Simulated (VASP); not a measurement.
# Pt(110)-(1x2) missing row in VASP

How does Pt(110)-(1x2) missing row behave as a surface?

Method: PBE with D3(BJ); plane waves and PAW (Pt), in VASP 6.6.1.

Most raw output is cut from this account.

### Step 1. Set-up

The cell holds 9 atoms: 9 Pt. Its edges and angles: a = 7.840 Å, b = 2.772 Å, c = 22.544 Å, α = 90.0°, β = 90.0°, γ = 90.0°. Vacuum lies along c.

### Step 2. Relaxing the slab

All atoms relax at the fixed cell.

Input file INCAR:

```
SYSTEM = Pt
PREC = Normal
ENCUT = 300
EDIFF = 1E-05
NELM = 120
ISMEAR = -1
SIGMA = 0.1
LREAL = .FALSE.
ALGO = Fast
GGA = PE
IVDW = 12
NBANDS = 55
LORBIT = 11
LWAVE = .FALSE.
LCHARG = .FALSE.
KPAR = 4
IBRION = 2
NSW = 40
ISIF = 2
EDIFFG = -0.03
POTIM = 0.4
MAXMIX = 40
IDIPOL = 3
LDIPOL = .TRUE.
DIPOL = 0.5 0.5 0.486
```

Input file POSCAR:

```
Pt
1.0
    7.8400000000      0.0000000000      0.0000000000
    0.0000000000      2.7718585823      0.0000000000
    0.0000000000      0.0000000000     22.5437171645
Pt
9
Direct
    0.0000000000      0.0000000000      0.3770451846
    0.5000000000      0.0000000000      0.3770451846
    0.2500000000      0.5000000000      0.4385225923
    0.7500000000      0.5000000000      0.4385225923
    0.0000000000      0.0000000000      0.5000000000
    0.5000000000      0.0000000000      0.5000000000
    0.2500000000      0.5000000000      0.5614774077
    0.7500000000      0.5000000000      0.5614774077
    0.0000000000      0.0000000000      0.6229548154
```

Input file KPOINTS:

```
Automatic mesh
0
Gamma
4 10 1
0 0 0
```

Potentials, in the order of the species: Pt (PBE family, release 64).

On the command line:

```bash
> mpirun -np 4 vasp_std
```

Run time: 7.3 min. Hardware: 4 MPI ranks of AMD EPYC 7R43, shared host; peak memory 1.1 GiB; 29 min of CPU time.

Dispersion corrections of this kind ignore metallic screening and tend to overbind metals. The run keeps the 4 symmetry operations of its start, so it cannot find a distortion of lower symmetry.

Relaxation path:

| step | energy less that of the first step (eV) | largest force (eV/Å) |
| --- | --- | --- |
| 1 | 0.0000 | 1.1196 |
| 2 | -0.1683 | 0.7436 |
| 3 | -0.2799 | 0.4920 |
| 4 | -0.2808 | 0.5338 |
| 5 | -0.3162 | 0.2992 |
| 6 | -0.3211 | 0.3896 |
| 7 | -0.3403 | 0.1806 |
| 8 | -0.3443 | 0.1525 |
| 9 | -0.3444 | 0.1577 |
| 10 | -0.3469 | 0.0515 |
| 11 | -0.3470 | 0.0592 |
| 12 | -0.3470 | 0.0464 |
| 13 | -0.3470 | 0.0553 |
| 14 | -0.3472 | 0.0175 |

The atoms that moved most (Å):

| atom | dx | dy | dz | length |
| --- | --- | --- | --- | --- |
| Pt9 | 0.000 | 0.000 | -0.199 | 0.199 |
| Pt6 | 0.000 | 0.000 | 0.170 | 0.170 |
| Pt3 | 0.046 | 0.000 | -0.073 | 0.086 |
| Pt4 | -0.046 | 0.000 | -0.073 | 0.086 |
| Pt5 | 0.000 | 0.000 | -0.083 | 0.083 |
| Pt7 | 0.049 | 0.000 | 0.060 | 0.077 |
| Pt8 | -0.049 | 0.000 | 0.060 | 0.077 |
| Pt2 | 0.000 | 0.000 | 0.076 | 0.076 |

Final coordinates:

```xyz
9
Lattice="7.8400 0.0000 0.0000 0.0000 2.7719 0.0000 0.0000 0.0000 22.5437" Properties=species:S:1:pos:R:3
Pt    0.0000    0.0000    8.5625
Pt    3.9200    0.0000    8.5759
Pt    2.0057    1.3859    9.8131
Pt    5.8343    1.3859    9.8131
Pt    0.0000    0.0000   11.1889
Pt    3.9200    0.0000   11.4417
Pt    2.0089    1.3859   12.7174
Pt    5.8311    1.3859   12.7174
Pt    0.0000    0.0000   13.8449
```

This step gave:

```yaml
electronic_cycles: 120
electrons: 90
free_energy_toten: -54.7066 eV
energy_at_zero_smearing: -54.4614 eV
fermi_energy: -0.7555 eV
labelled_metallic_from_the_levels_on_this_mesh: yes
dipole_moment: 0, 0, 0.01361 e·Å
```

The run ended after 14 ionic steps, 0.347 eV below its first step, once the forces on the free atoms met EDIFFG = -0.03.

Only the dipole across the slab is computed (IDIPOL = 3); zeros along the plane are no results.

### Step 3. Vacuum level and density of states

A static run writes the electrostatic potential without exchange and correlation (LVHAR), which is flat in the vacuum and gives the level to count from. The dipole correction cancels the field that unlike faces would set up across the vacuum.

Input file INCAR:

```
SYSTEM = Pt
PREC = Normal
ENCUT = 300
EDIFF = 1E-06
NELM = 120
ISMEAR = -1
SIGMA = 0.1
LREAL = .FALSE.
ALGO = Fast
GGA = PE
IVDW = 12
NBANDS = 68
LORBIT = 11
LWAVE = .TRUE.
LCHARG = .TRUE.
IDIPOL = 3
LDIPOL = .TRUE.
DIPOL = 0.5 0.5 0.486
LVHAR = .TRUE.
LVACPOTAV = .TRUE.
LELF = .TRUE.
NEDOS = 1500
```

Input file POSCAR:

```
Pt
1.0
    7.8400000000      0.0000000000      0.0000000000
    0.0000000000      2.7718585823      0.0000000000
    0.0000000000      0.0000000000     22.5437171645
Pt
9
Direct
    0.0000000000      0.0000000000      0.3798171348
    0.5000000000      0.0000000000      0.3804115758
    0.2558267346      0.5000000000      0.4352910208
    0.7441732654      0.5000000000      0.4352910208
    0.0000000000      0.0000000000      0.4963186718
    0.5000000000      0.0000000000      0.5075351042
    0.2562360861      0.5000000000      0.5641218850
    0.7437639139      0.5000000000      0.5641218850
    0.0000000000      0.0000000000      0.6141368863
```

KPOINTS is that of step 2.

Input file KPOINTS_OPT:

```
Line mode
14
Line-mode
Reciprocal
  0.00000000   0.00000000   0.00000000 GAMMA
 -0.50000000   0.00000000   0.00000000 X

 -0.50000000   0.00000000   0.00000000 X
 -0.50000000  -0.50000000   0.00000000 S

 -0.50000000  -0.50000000   0.00000000 S
  0.00000000  -0.50000000   0.00000000 Y

  0.00000000  -0.50000000   0.00000000 Y
  0.00000000   0.00000000   0.00000000 GAMMA

  0.00000000   0.00000000   0.00000000 GAMMA
 -0.50000000  -0.50000000   0.00000000 S
```

On the command line:

```bash
> mpirun -np 4 vasp_std
```

It took 4.9 min on 4 MPI ranks; peak memory 0.75 GiB.

Numbers from this step:

```yaml
electronic_cycles: 29
fermi_energy: -0.758 eV
dos_at_the_fermi_level: 14.84 states/eV/cell
dipole_moment: 0, 0, 0.01266 e·Å
vacuum_levels: 4.575, 4.47 eV
work_functions_of_the_upper_and_lower_face: 5.333, 5.228 eV
```

The electronic bands at the labelled points (eV, zero at the Fermi level; # counts the bands kept):

| point | #43 | #44 | #45 | #46 | #47 | #48 | #49 | #50 |
| --- | --- | --- | --- | --- | --- | --- | --- | --- |
| Γ | -0.41 | -0.28 | -0.10 | -0.08 | -0.03 | 0.05 | 0.16 | 0.27 |
| 0.46 of the way | -0.46 | -0.30 | -0.24 | -0.21 | 0.00 | 0.20 | 0.23 | 0.31 |
| X | -0.57 | -0.29 | -0.24 | 0.09 | 0.15 | 0.17 | 0.23 | 0.27 |
| 0.46 of the way | -0.37 | -0.34 | -0.33 | -0.17 | 0.05 | 0.14 | 0.30 | 1.63 |
| S | 0.31 | 0.37 | 0.39 | 1.96 | 2.11 | 2.19 | 2.26 | 3.23 |
| 0.46 of the way | 0.24 | 0.28 | 0.38 | 1.76 | 1.96 | 2.18 | 2.26 | 2.90 |
| Y | 0.27 | 0.37 | 0.58 | 1.36 | 1.70 | 2.15 | 2.25 | 2.50 |
| 0.46 of the way | -0.61 | -0.33 | -0.24 | -0.04 | 0.32 | 0.38 | 0.72 | 1.07 |
| Γ | -0.41 | -0.28 | -0.10 | -0.08 | -0.03 | 0.05 | 0.16 | 0.27 |
| 0.46 of the way | -0.56 | -0.42 | -0.30 | -0.24 | 0.01 | 0.25 | 0.83 | 1.19 |
| S | 0.31 | 0.37 | 0.39 | 1.96 | 2.11 | 2.19 | 2.26 | 3.23 |

The density of states has structure finer than the step of the table below, so its rows give means over 0.5 eV, whole bins alone (the curve runs from -9.98 to 8 eV). Peaks (eV: height): total -3.25: 15.9, -0.45: 18.6, 6.12: 7.69; Pt s -7.94: 0.721, -6.10: 1.86, 6.08: 1.32, 7.71: 0.885; Pt p -3.25: 1.02, 6.33: 1.12, 6.91: 1.09, 7.71: 1.07; Pt d -0.45: 16.6.

The density of states by energy, zero at the Fermi level; means over each step; values in states/eV/cell:

| energy (eV) | total | Pt s | Pt p | Pt d |
| --- | --- | --- | --- | --- |
| -9.5 | 0.00940 | 0.00704 | 2.2e-4 | 8.8e-5 |
| -9.0 | 0.331 | 0.245 | 0.0141 | 0.00667 |
| -8.5 | 0.710 | 0.510 | 0.0414 | 0.0205 |
| -8.0 | 0.916 | 0.611 | 0.0794 | 0.0502 |
| -7.5 | 0.942 | 0.561 | 0.0965 | 0.119 |
| -7.0 | 2.48 | 1.23 | 0.228 | 0.647 |
| -6.5 | 5.08 | 1.57 | 0.353 | 2.55 |
| -6.0 | 9.41 | 1.71 | 0.507 | 6.24 |
| -5.5 | 10.3 | 1.18 | 0.511 | 7.72 |
| -5.0 | 10.7 | 0.728 | 0.604 | 8.41 |
| -4.5 | 12.6 | 0.449 | 0.712 | 10.3 |
| -4.0 | 13.3 | 0.326 | 0.777 | 11.2 |
| -3.5 | 14.8 | 0.421 | 0.930 | 12.3 |
| -3.0 | 15.0 | 0.365 | 0.925 | 12.6 |
| -2.5 | 14.4 | 0.400 | 0.778 | 12.0 |
| -2.0 | 14.1 | 0.304 | 0.637 | 12.0 |
| -1.5 | 14.0 | 0.240 | 0.523 | 12.1 |
| -1.0 | 15.0 | 0.243 | 0.504 | 13.1 |
| -0.5 | 17.8 | 0.301 | 0.445 | 15.9 |
| 0.0 | 15.1 | 0.334 | 0.476 | 13.3 |
| 0.5 | 7.14 | 0.339 | 0.397 | 5.77 |
| 1.0 | 2.78 | 0.331 | 0.421 | 1.54 |
| 1.5 | 2.43 | 0.304 | 0.552 | 1.07 |
| 2.0 | 3.39 | 0.487 | 0.743 | 1.47 |
| 2.5 | 3.52 | 0.499 | 0.837 | 1.30 |
| 3.0 | 2.80 | 0.419 | 0.743 | 0.903 |
| 3.5 | 2.79 | 0.412 | 0.845 | 0.776 |
| 4.0 | 3.11 | 0.442 | 0.936 | 0.878 |
| 4.5 | 2.82 | 0.365 | 0.865 | 0.729 |
| 5.0 | 2.93 | 0.255 | 0.795 | 0.563 |
| 5.5 | 4.12 | 0.517 | 0.577 | 0.562 |
| 6.0 | 6.76 | 1.17 | 0.898 | 0.941 |
| 6.5 | 5.96 | 0.745 | 0.960 | 0.757 |
| 7.0 | 6.34 | 0.538 | 0.949 | 0.642 |
| 7.5 | 6.99 | 0.741 | 0.951 | 0.664 |

Zero at the Fermi level. Table of planar average of the electrostatic potential by height:

| height (Å) | planar average of the electrostatic potential (eV) |
| --- | --- |
| 0 | 5.23 |
| 1 | 5.23 |
| 2 | 5.23 |
| 3 | 5.23 |
| 4 | 5.23 |
| 5 | 5.23 |
| 6 | 5.19 |
| 7 | 4.66 |
| 8 | -4.77 |
| 9 | -12.1 |
| 10 | -12.0 |
| 11 | -10.4 |
| 12 | -9.48 |
| 13 | -11.8 |
| 14 | -3.52 |
| 15 | 4.47 |
| 16 | 5.28 |
| 17 | 5.33 |
| 18 | 5.33 |
| 19 | 5.33 |
| 20 | 5.33 |
| 21 | 5.33 |
| 22 | 5.31 |

Density of states in the PAW spheres, an atom over height of the layer and energy from the Fermi level.

Values in states/eV, 22 rows by 6 columns, each cell a mean:
```
0.94 0.90 1.01 0.90 0.84 0.96
1.74 1.53 1.73 1.36 1.47 1.46
2.28 1.63 1.64 1.46 2.09 1.68
2.01 1.39 1.27 1.16 2.14 1.65
1.58 1.19 1.12 1.15 1.84 1.57
1.61 1.26 1.21 1.19 1.58 1.64
1.72 1.17 1.27 1.37 1.28 1.88
1.77 1.24 1.20 1.57 1.26 1.95
1.54 1.26 1.18 1.39 1.60 1.75
1.53 1.52 1.37 1.65 1.73 1.65
1.50 1.55 1.54 1.70 1.41 1.43
1.35 1.57 1.43 1.52 1.21 1.35
1.26 1.62 1.25 1.37 1.14 1.21
1.03 1.54 1.16 1.39 1.07 1.07
0.76 1.31 1.30 1.23 0.98 0.99
0.70 1.21 1.61 1.18 0.97 0.97
0.66 1.18 1.59 1.23 0.83 0.65
0.46 0.91 1.17 1.08 0.70 0.51
0.25 0.50 0.56 0.50 0.33 0.30
0.15 0.28 0.29 0.27 0.19 0.20
0.06 0.13 0.15 0.15 0.07 0.05
0.05 0.11 0.13 0.12 0.06 0.04
```
Columns: height of the layer (Å) from 8.6 to 13.8 (not evenly spaced); rows upwards: energy from the Fermi level (eV) from -7.9 to 0.5.

Valence density in the ca plane at fractional y = 0.000, with atoms of Pt within 0.2 Å of it. It is the smooth field of the valence electrons, not physical close to the nuclei.

Values in e/Å³, 11 rows by 16 columns, each cell a mean:
```
0.0 0.0 0.0 0.0 0.2 1.8 1.4 0.7 2.2 0.7 1.3 1.9 0.2 0.0 0.0 0.0
0.0 0.0 0.0 0.0 0.0 0.4 0.4 0.3 0.5 0.3 0.4 0.4 0.1 0.0 0.0 0.0
0.0 0.0 0.0 0.0 0.0 0.1 0.2 0.3 0.1 0.3 0.3 0.1 0.0 0.0 0.0 0.0
0.0 0.0 0.0 0.0 0.0 0.2 0.3 0.3 0.3 0.3 0.2 0.0 0.0 0.0 0.0 0.0
0.0 0.0 0.0 0.0 0.1 1.4 1.1 0.3 1.6 0.9 0.1 0.0 0.0 0.0 0.0 0.0
0.0 0.0 0.0 0.0 0.2 2.5 1.9 0.5 2.7 1.5 0.1 0.0 0.0 0.0 0.0 0.0
0.0 0.0 0.0 0.0 0.1 0.9 0.8 0.3 1.1 0.6 0.1 0.0 0.0 0.0 0.0 0.0
0.0 0.0 0.0 0.0 0.0 0.1 0.3 0.3 0.2 0.3 0.2 0.0 0.0 0.0 0.0 0.0
0.0 0.0 0.0 0.0 0.0 0.1 0.2 0.3 0.2 0.2 0.3 0.1 0.0 0.0 0.0 0.0
0.0 0.0 0.0 0.0 0.1 0.6 0.6 0.4 0.8 0.3 0.5 0.7 0.1 0.0 0.0 0.0
0.0 0.0 0.0 0.0 0.2 2.3 1.7 0.8 2.7 0.8 1.5 2.4 0.2 0.0 0.0 0.0
```
Columns run along c (16.0 Å, from fractional 0.13 to 0.84 of the cell), rows up along a (7.8 Å). Atoms in or near the plane, at fractional coordinates: Pt at (0.38, 0.00), Pt at (0.38, 0.50), Pt at (0.50, 0.00), Pt at (0.51, 0.50), Pt at (0.61, 0.00).

Electrostatic potential energy in the ca plane at fractional y = 0.000, with atoms of Pt within 0.2 Å of it. With pseudopotentials it is smooth inside the atoms' cores, unlike the true potential.

Ten even steps from '0' (-61 eV) to '9' (5 eV), each cell a mean:
```
99999999999997200158730004885100279999999999
99999999999998532479863236997423589999999999
99999999999999877899987789999877899999999999
99999999999999999999999999999999999999999999
99999999999999999999999999999999999999999999
99999999999999999999999999999999999999999999
99999999999999999999999999999999999999999999
99999999999999877899998778999999999999999999
99999999999998532479985224799999999999999999
99999999999997200158972001599999999999999999
99999999999996200048961000599999999999999999
99999999999998410269973002699999999999999999
99999999999999755689997556899999999999999999
99999999999999998999999889999999999999999999
99999999999999999999999999999999999999999999
99999999999999999999999999999999999999999999
99999999999999999999999999999999999999999999
99999999999999988999998899999988999999999999
99999999999999755689975468998645799999999999
99999999999997310268841015886201489999999999
99999999999996100048720003784000279999999999
```
Columns run along c (16.0 Å, from fractional 0.13 to 0.84 of the cell; values clipped at the 3rd and 97th percentile), rows up along a (7.8 Å). Atoms in or near the plane, at fractional coordinates: Pt at (0.38, 0.00), Pt at (0.38, 0.50), Pt at (0.50, 0.00), Pt at (0.51, 0.50), Pt at (0.61, 0.00).

ELF in the ca plane at fractional y = 0.000, with atoms of Pt within 0.2 Å of it. It is the smooth field of the valence electrons, not physical close to the nuclei.

Ten even steps from '0' (0.00) to '9' (0.47), each cell a mean:
```
00000010200235300267630014676100354215100000
00000003000236643665564455557634653210000000
00000000000135666655557765556766643100000000
00000000000113444555554434556655432100000000
00000000000001234556543234566553311000000000
00000000000001234556543234566543210001000000
00000000000113345555554445666532100004100000
00000000001234567765555776665421100000000000
00000000001356633565455345664211000000000000
00000000712467400266572002764210000000000000
00000000922467300166572001764210000000000000
00000000112457511475463113664210000000000000
00000000001245666765456676665321000000000000
00000000000123456655554566665432100000000000
00000003000011234555553335666542100003100000
00000001000001223456543234566543210001000000
00000051000012334555553334556654321000000000
00000000000124555555555554555665542100000000
00000003000236755765566665556756753110000000
00000002000235411376541125567312564212000000
00000000610134100168630003686030253219300000
```
Columns run along c (16.0 Å, from fractional 0.13 to 0.84 of the cell), rows up along a (7.8 Å). Atoms in or near the plane, at fractional coordinates: Pt at (0.38, 0.00), Pt at (0.38, 0.50), Pt at (0.50, 0.00), Pt at (0.51, 0.50), Pt at (0.61, 0.00).

The map of layer states is cut here 0.5 eV above the Fermi level, so it leaves out the states above that.

The vacuum level lies 5.33 eV above the Fermi level at the upper face; the two faces differ by 0.11 eV, the step that the slab's dipole of 0.013 e·Å makes.

The program found no field-free point at its default tolerance, but its printed level agrees with the flat part of the planar average.

On this mesh the fine structure of the density of states is sampling noise, and high empty states may be cut by the number of bands.

### Step 4. Tunnelling image, filled states within 1 eV

A partial density over this window, at constant height above the top atom, is the Tersoff-Hamann picture of a tunnelling image.

Input file INCAR:

```
SYSTEM = Pt
PREC = Normal
ENCUT = 300
EDIFF = 1E-05
NELM = 120
ISMEAR = -1
SIGMA = 0.1
LREAL = .FALSE.
ALGO = Fast
GGA = PE
IVDW = 12
NBANDS = 68
LWAVE = .FALSE.
LCHARG = .FALSE.
ISTART = 1
LPARD = .TRUE.
NBMOD = -3
EINT = -1 0
LSEPB = .FALSE.
LSEPK = .FALSE.
```

POSCAR is that of step 3.

KPOINTS is that of step 3.

The run starts from files that an earlier step left in the folder.

On the command line:

```bash
> mpirun -np 4 vasp_std
```

Wall time 4.8 s (4 MPI ranks).

Local density of states in the window along a and b. Constant height, 2.5 Å above the top atom.

Values in units of 1e-3 e/Å³, 12 rows by 16 columns, each cell a mean:
```
1.1 0.9 0.6 0.3 0.1 0.1 0.1 0.1 0.1 0.1 0.1 0.1 0.3 0.5 0.8 1.1
1.1 0.9 0.5 0.3 0.1 0.1 0.1 0.1 0.1 0.0 0.1 0.1 0.3 0.5 0.8 1.0
1.0 0.8 0.5 0.3 0.1 0.1 0.1 0.0 0.0 0.0 0.1 0.1 0.2 0.4 0.7 0.9
0.9 0.7 0.5 0.2 0.1 0.1 0.1 0.0 0.0 0.0 0.1 0.1 0.2 0.4 0.7 0.9
0.8 0.7 0.4 0.2 0.1 0.1 0.1 0.0 0.0 0.0 0.1 0.1 0.2 0.4 0.6 0.8
0.8 0.6 0.4 0.2 0.1 0.1 0.1 0.0 0.0 0.0 0.1 0.1 0.2 0.4 0.6 0.7
0.8 0.6 0.4 0.2 0.1 0.1 0.1 0.0 0.0 0.0 0.1 0.1 0.2 0.4 0.6 0.8
0.8 0.7 0.4 0.2 0.1 0.1 0.1 0.0 0.0 0.0 0.1 0.1 0.2 0.4 0.6 0.8
0.9 0.7 0.5 0.3 0.1 0.1 0.1 0.0 0.0 0.0 0.1 0.1 0.2 0.4 0.7 0.9
1.0 0.8 0.5 0.3 0.1 0.1 0.1 0.0 0.1 0.0 0.1 0.1 0.2 0.5 0.8 1.0
1.1 0.9 0.6 0.3 0.1 0.1 0.1 0.1 0.1 0.1 0.1 0.1 0.3 0.5 0.8 1.1
1.1 0.9 0.6 0.3 0.1 0.1 0.1 0.1 0.1 0.1 0.1 0.1 0.3 0.5 0.8 1.1
```
Columns: along a (fractional) from 0 to 0.986; rows upwards: along b (fractional) from 0 to 0.958.

(Part 1 of 2 ends here.)

[Lines on the potential files, build, host, timing and source positions are cut from VASP's logs without a mark.]

[Logs are printed without paths, hosts, clocks, repeated set-up lines and the standing remarks that a program may print on its own settings, such as how far it seeks lower states.]

[Hosts, paths, dates, database ids (printed as entryN), source tags and the programs' standing remarks are cut or masked in the printed files.]

[In band tables of VASP the shares of atoms and orbitals are scaled to a sum of 1 inside the atoms' spheres.]

[Runs that stopped without an error message from VASP are left out.]
